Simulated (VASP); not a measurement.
All values below come from LDA (Ceperley-Alder, Perdew-Zunger), VASP's LDA PAW potentials (set 64) (plane waves; VASP).

Gaps are without spin-orbit coupling.

Task: Order these relaxed crystals by band gap, smallest first: MgF2, P4_2/mnm (136); KMgF3, Pm-3m (221); Ga2O3, R-3c (167); PbI2, P6_3mc (186).

Result: PbI2, P6_3mc (186) (1.93 eV), Ga2O3, R-3c (167) (2.97 eV), MgF2, P4_2/mnm (136) (7.16 eV), KMgF3, Pm-3m (221) (7.49 eV)
